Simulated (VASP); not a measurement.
A run of VASP 6.6.1 is set up as follows.

The input INCAR:

```
SYSTEM = InAsCl2
PREC     = Accurate       ! precision mode
ENCUT    = 520            ! plane-wave cutoff, eV
EDIFF    = 1E-6           ! SCF threshold, eV
ISMEAR   = 0              ! smearing method
SIGMA    = 0.02           ! smearing width, eV
LREAL    = .FALSE.        ! projectors in reciprocal space
LASPH    = .TRUE.         ! aspherical terms in the spheres
NELM     = 100            ! most SCF steps
ALGO     = Fast           ! electronic algorithm
ISIF     = 2              ! what is computed and relaxed
LWAVE    = .FALSE.        ! write WAVECAR
LCHARG   = .FALSE.        ! write CHGCAR
LDIPOL   = .TRUE.       
IDIPOL   = 3            
DIPOL    = 0.5 0.5 0.461
GGA      = PE             ! functional
IVDW     = 12             ! dispersion correction
NBANDS   = 24             ! bands
```

The input KPOINTS:

```
Automatic mesh
0
G
  9 9 1
  0 0 0
```

POSCAR

```
InAsCl2
1.0
    4.4464204855      0.0000000000      0.0000000000
   -2.2232102427      3.8507130964      0.0000000000
    0.0000000000      0.0000000000     34.8400000000
In As Cl
1 1 2
Direct
    0.3333333333      0.6666666667      0.4709770486
    0.6666666667      0.3333333333      0.4487013148
    0.3333333333      0.6666666667      0.5382439332
    0.6666666667      0.3333333333      0.3856483120
```

Potentials or basis: VASP PAW PBE potentials, release 64 (In_d, As, Cl).

Launch:

```console
$ cat potpaw_PBE.64/In_d/POTCAR potpaw_PBE.64/As/POTCAR potpaw_PBE.64/Cl/POTCAR > POTCAR
$ mpirun -np 1 vasp_std > vasp.out
```

What does it give for the largest force?

0.021 eV/Å.

Estimate the band gap on the k mesh.

0.61 eV, direct.

Predict the dispersion energy per atom.

-0.148 eV.

Forces in eV/Å, atoms in the order of the input:
```
In   0.000  0.000  0.021
As   0.000  0.000  0.006
Cl   0.000  0.000 -0.017
Cl   0.000  0.000 -0.010
```

Caveat: spin-orbit coupling is left out, which moves the levels of the heavy elements.

Timing: the PBE+D3(BJ) single point behind this (4 atoms in its input) took 11 min on one MPI rank of Intel Xeon Platinum 8259CL (Skylake/Cascade Lake). The host was shared, so the time is rough.
